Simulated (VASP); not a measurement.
Computed with PBE GGA, VASP's PBE PAW potentials (set 64) (plane waves; VASP).

VASP ran on this input.

INCAR:
```
SYSTEM = Rh(110) slab
PREC = Normal; ENCUT = 400; LREAL = .FALSE.
LASPH = .TRUE.
EDIFF = 1E-5; NELM = 100; NELMIN = 4
ALGO = Normal; LMAXMIX = 4
ISMEAR = 1; SIGMA = 0.1
GGA = PE
IBRION = 2; NSW = 50; ISIF = 2
EDIFFG = -0.03
LWAVE = .TRUE.; LCHARG = .FALSE.
DIPOL = 0.5 0.5 0.5
LDIPOL = .TRUE.; IDIPOL = 3
```

### KPOINTS
```
Regular mesh
0
gamma
  10 7 1
```

File POSCAR:
```
Rh(110) slab
1.0
  2.7080520107   0.0000000000   0.0000000000
  0.0000000000   3.8297635512   0.0000000000
  0.0000000000   0.0000000000  25.9496947372
Rh
8
Cartesian
  0.0000000000   0.0000000000   8.2357584175
  1.3540260053   1.9148817756   9.5897875392
  0.0000000000   0.0000000000  10.9438166609
  1.3540260053   1.9148817756  12.2978457826
  0.0000000000   0.0000000000  13.6518489546
  1.3540260053   1.9148817756  15.0058780763
  0.0000000000   0.0000000000  16.3599071980
  1.3540260053   1.9148817756  17.7139363197
```

POTCAR, in this order: Rh_pv (PBE.64 set). Program: vasp_std.

The resulting files:

OSZICAR:
```
...
DAV:  17    -0.548571361571E+02   -0.45774E-04   -0.40150E-04  3824   0.999E-02    0.483E-02
DAV:  18    -0.548571912230E+02   -0.55066E-04   -0.18138E-04  3552   0.764E-02    0.369E-02
DAV:  19    -0.548573195976E+02   -0.12837E-03   -0.53400E-05  2976   0.303E-02    0.581E-02
DAV:  20    -0.548574242144E+02   -0.10462E-03   -0.27631E-05  2464   0.312E-02    0.336E-02
DAV:  21    -0.548574787447E+02   -0.54530E-04   -0.18442E-05  2264   0.221E-02    0.109E-02
DAV:  22    -0.548575131651E+02   -0.34420E-04   -0.55442E-06  2136   0.992E-03    0.232E-03
DAV:  23    -0.548575341170E+02   -0.20952E-04   -0.60880E-06  2192   0.116E-02    0.114E-02
DAV:  24    -0.548575470819E+02   -0.12965E-04   -0.22456E-06  2120   0.841E-03    0.428E-03
DAV:  25    -0.548575670189E+02   -0.19937E-04   -0.13432E-06  1984   0.595E-03    0.150E-03
DAV:  26    -0.548575788511E+02   -0.11832E-04   -0.79592E-07  2112   0.241E-03    0.192E-03
DAV:  27    -0.548575825847E+02   -0.37336E-05   -0.24918E-07  2008   0.148E-03
   1 F= -.54857583E+02 E0= -.54860220E+02  d E =-.548576E+02
       N       E                     dE             d eps       ncg     rms          rms(c)
DAV:   1    -0.543921068190E+02    0.46547E+00   -0.56748E+01  4128   0.732E+01    0.190E+00
DAV:   2    -0.556769597958E+02   -0.12849E+01   -0.84662E+00  3712   0.159E+01    0.863E+00
DAV:   3    -0.549879781800E+02    0.68898E+00   -0.16756E+00  3744   0.104E+01    0.163E+00
DAV:   4    -0.549956761238E+02   -0.76979E-02   -0.21483E-01  3928   0.399E+00    0.181E+00
DAV:   5    -0.549737499404E+02    0.21926E-01   -0.44830E-02  3744   0.203E+00    0.992E-01
DAV:   6    -0.549732010980E+02    0.54884E-03   -0.25636E-02  3760   0.142E+00    0.861E-01
DAV:   7    -0.549671977093E+02    0.60034E-02   -0.21861E-02  3728   0.133E+00    0.216E-01
DAV:   8    -0.549671395038E+02    0.58206E-04   -0.22008E-03  3736   0.331E-01    0.114E-01
DAV:   9    -0.549670501832E+02    0.89321E-04   -0.32957E-04  3864   0.108E-01    0.475E-02
DAV:  10    -0.549670411813E+02    0.90019E-05   -0.43931E-05  3136   0.562E-02
   2 F= -.54967041E+02 E0= -.54969488E+02  d E =-.109459E+00
       N       E                     dE             d eps       ncg     rms          rms(c)
DAV:   1    -0.547663952176E+02    0.20065E+00   -0.22738E+01  4168   0.466E+01    0.119E+00
DAV:   2    -0.552372478234E+02   -0.47085E+00   -0.31917E+00  3720   0.993E+00    0.531E+00
DAV:   3    -0.549956592690E+02    0.24159E+00   -0.66001E-01  3744   0.684E+00    0.106E+00
DAV:   4    -0.549983076058E+02   -0.26483E-02   -0.83128E-02  3800   0.257E+00    0.118E+00
DAV:   5    -0.549895912027E+02    0.87164E-02   -0.17199E-02  3760   0.130E+00    0.648E-01
DAV:   6    -0.549895972111E+02   -0.60085E-05   -0.11414E-02  3744   0.934E-01    0.544E-01
DAV:   7    -0.549871046676E+02    0.24925E-02   -0.95125E-03  3688   0.938E-01    0.123E-01
DAV:   8    -0.549871322251E+02   -0.27558E-04   -0.72511E-04  3656   0.205E-01    0.667E-02
DAV:   9    -0.549871030090E+02    0.29216E-04   -0.10288E-04  3480   0.677E-02    0.201E-02
DAV:  10    -0.549871016073E+02    0.14017E-05   -0.13892E-05  2104   0.278E-02
   3 F= -.54987102E+02 E0= -.54988644E+02  d E =-.129519E+00
       N       E                     dE             d eps       ncg     rms          rms(c)
DAV:   1    -0.549617053355E+02    0.25398E-01   -0.37881E+00  4288   0.196E+01    0.442E-01
DAV:   2    -0.550125435895E+02   -0.50838E-01   -0.39067E-01  3632   0.363E+00    0.153E+00
DAV:   3    -0.549984356242E+02    0.14108E-01   -0.85319E-02  3872   0.211E+00    0.738E-01
DAV:   4    -0.549951045430E+02    0.33311E-02   -0.11140E-02  3840   0.873E-01    0.310E-01
DAV:   5    -0.549942305037E+02    0.87404E-03   -0.27518E-03  3824   0.543E-01    0.128E-01
DAV:   6    -0.549942685872E+02   -0.38084E-04   -0.48130E-04  3720   0.178E-01    0.103E-01
DAV:   7    -0.549942511653E+02    0.17422E-04   -0.29760E-04  3680   0.178E-01    0.816E-02
DAV:   8    -0.549942212650E+02    0.29900E-04   -0.11248E-04  3160   0.911E-02    0.139E-02
DAV:   9    -0.549942246772E+02   -0.34122E-05   -0.83453E-06  2040   0.176E-02
   4 F= -.54994225E+02 E0= -.54995043E+02  d E =-.712307E-02
       N       E                     dE             d eps       ncg     rms          rms(c)
DAV:   1    -0.548950917951E+02    0.99129E-01   -0.11918E+01  4288   0.348E+01    0.802E-01
DAV:   2    -0.550610778583E+02   -0.16599E+00   -0.12679E+00  3656   0.655E+00    0.278E+00
DAV:   3    -0.550122217109E+02    0.48856E-01   -0.29310E-01  3856   0.397E+00    0.133E+00
DAV:   4    -0.550015083494E+02    0.10713E-01   -0.36760E-02  3840   0.146E+00    0.506E-01
DAV:   5    -0.549993465604E+02    0.21618E-02   -0.83754E-03  3864   0.955E-01    0.248E-01
DAV:   6    -0.549993018176E+02    0.44743E-04   -0.18242E-03  3704   0.374E-01    0.193E-01
DAV:   7    -0.549991960149E+02    0.10580E-03   -0.11362E-03  3656   0.344E-01    0.147E-01
DAV:   8    -0.549991019867E+02    0.94028E-04   -0.31574E-04  3800   0.145E-01    0.388E-02
DAV:   9    -0.549991029827E+02   -0.99596E-06   -0.30040E-05  2384   0.296E-02
   5 F= -.54999103E+02 E0= -.54998887E+02  d E =-.120014E-01
       N       E                     dE             d eps       ncg     rms          rms(c)
DAV:   1    -0.549837353318E+02    0.15367E-01   -0.18701E+00  4120   0.132E+01    0.321E-01
DAV:   2    -0.550140230041E+02   -0.30288E-01   -0.21766E-01  3648   0.267E+00    0.132E+00
DAV:   3    -0.550023746470E+02    0.11648E-01   -0.48521E-02  3880   0.160E+00    0.382E-01
DAV:   4    -0.550012160217E+02    0.11586E-02   -0.43228E-03  3816   0.500E-01    0.168E-01
DAV:   5    -0.550011192378E+02    0.96784E-04   -0.80824E-04  3808   0.286E-01    0.138E-01
DAV:   6    -0.550010893375E+02    0.29900E-04   -0.72032E-04  3656   0.235E-01    0.956E-02
DAV:   7    -0.550010311738E+02    0.58164E-04   -0.31515E-04  3632   0.175E-01    0.514E-02
DAV:   8    -0.550010236070E+02    0.75667E-05   -0.47717E-05  2720   0.610E-02
   6 F= -.55001024E+02 E0= -.55000839E+02  d E =-.192062E-02
       N       E                     dE             d eps       ncg     rms          rms(c)
DAV:   1    -0.549833832566E+02    0.17648E-01   -0.19645E+00  4120   0.135E+01    0.323E-01
DAV:   2    -0.550131471243E+02   -0.29764E-01   -0.22349E-01  3632   0.268E+00    0.125E+00
DAV:   3    -0.550031162655E+02    0.10031E-01   -0.45437E-02  3880   0.156E+00    0.406E-01
DAV:   4    -0.550018046311E+02    0.13116E-02   -0.47286E-03  3824   0.530E-01    0.179E-01
DAV:   5    -0.550016840318E+02    0.12060E-03   -0.84213E-04  3800   0.294E-01    0.142E-01
DAV:   6    -0.550016452467E+02    0.38785E-04   -0.74154E-04  3632   0.234E-01    0.930E-02
DAV:   7    -0.550015953861E+02    0.49861E-04   -0.31716E-04  3640   0.176E-01    0.544E-02
DAV:   8    -0.550015838541E+02    0.11532E-04   -0.54536E-05  2784   0.656E-02    0.122E-02
DAV:   9    -0.550015852023E+02   -0.13482E-05   -0.77003E-06  2056   0.166E-02
   7 F= -.55001585E+02 E0= -.55001455E+02  d E =-.248222E-02
       N       E                     dE             d eps       ncg     rms          rms(c)
DAV:   1    -0.549824761478E+02    0.19108E-01   -0.21569E+00  4296   0.147E+01    0.299E-01
DAV:   2    -0.550027836219E+02   -0.20307E-01   -0.21356E-01  3504   0.258E+00    0.227E-01
DAV:   3    -0.550047679247E+02   -0.19843E-02   -0.88509E-03  3872   0.771E-01    0.546E-01
DAV:   4    -0.550026524028E+02    0.21155E-02   -0.44866E-03  3864   0.480E-01    0.144E-01
DAV:   5    -0.550027272510E+02   -0.74848E-04   -0.12088E-03  3984   0.284E-01    0.166E-01
DAV:   6    -0.550025831881E+02    0.14406E-03   -0.35607E-04  3816   0.160E-01    0.103E-01
DAV:   7    -0.550025597580E+02    0.23430E-04   -0.19490E-04  3704   0.137E-01    0.804E-02
DAV:   8    -0.550025214239E+02    0.38334E-04   -0.78422E-05  2920   0.787E-02    0.211E-02
DAV:   9    -0.550025216948E+02   -0.27096E-06   -0.95991E-06  1960   0.182E-02
   8 F= -.55002522E+02 E0= -.55002469E+02  d E =-.936493E-03
```

### OUTCAR
```
------------------------ aborting loop because EDIFF is reached ----------------------------------------
  FORCE on cell =-STRESS in cart. coord.  units (eV):
  Direction    XX          YY          ZZ          XY          YZ          ZX
  --------------------------------------------------------------------------------------
  Total       -4.4022882     -2.2572404     -0.8368443      0.0000000      0.0000000      0.0000000
  in kB      -26.2076353    -13.4377692     -4.9818887      0.0000000      0.0000000      0.0000000
  external PRESSURE =     -14.8757644 kB  Pullay stress =       0.0000000 kB
  volume of cell :      269.13
      direct lattice vectors                 reciprocal lattice vectors
     2.708052011  0.000000000  0.000000000     0.369269126  0.000000000  0.000000000
     0.000000000  3.829763551  0.000000000     0.000000000  0.261112726  0.000000000
     0.000000000  0.000000000 25.949694737     0.000000000  0.000000000  0.038536099
 POSITION                                       TOTAL-FORCE (eV/Angst)
 -----------------------------------------------------------------------------------
      0.00000      0.00000      8.35994         0.000000      0.000000     -0.019004
      1.35403      1.91488      9.56305         0.000000      0.000000      0.013560
      0.00000      0.00000     10.95845         0.000000      0.000000     -0.003082
      1.35403      1.91488     12.32171         0.000000      0.000000      0.014639
      0.00000      0.00000     13.62799         0.000000      0.000000     -0.014639
      1.35403      1.91488     14.99125         0.000000      0.000000      0.003082
      0.00000      0.00000     16.38664         0.000000      0.000000     -0.013560
      1.35403      1.91488     17.58976         0.000000      0.000000      0.019004
 -----------------------------------------------------------------------------------
    total drift:                                0.000000     -0.000000      0.000000
  FREE ENERGIE OF THE ION-ELECTRON SYSTEM (eV)
  ---------------------------------------------------
  free  energy   TOTEN  =       -55.0025216948 eV

  energy  without entropy=      -55.0023635771  energy(sigma->0) =      -55.00246899

 reached required accuracy - stopping structural energy minimisation
```
(Selected blocks of OUTCAR.)

**CONTCAR**
```
Rh(110) slab
   1.00000000000000
     2.7080520106999999    0.0000000000000000    0.0000000000000000
     0.0000000000000000    3.8297635512000001    0.0000000000000000
     0.0000000000000000    0.0000000000000000   25.9496947372000015
  Rh
     8
Direct
     0.0000000000000000    0.0000000000000000    0.3221594064650838
     0.5000000000000000    0.5000000000000000    0.3685228221535956
     0.0000000000000000    0.0000000000000000    0.4222958755272447
     0.5000000000000000    0.5000000000000000    0.4748305309657643
     0.0000000000000000    0.0000000000000000    0.5251694690342354
     0.5000000000000000    0.5000000000000000    0.5777041244727553
     0.0000000000000000    0.0000000000000000    0.6314771778464043
     0.5000000000000000    0.5000000000000000    0.6778405935349163
```

The cell is a thin slab with vacuum, built from Rh (fcc): (110) face.
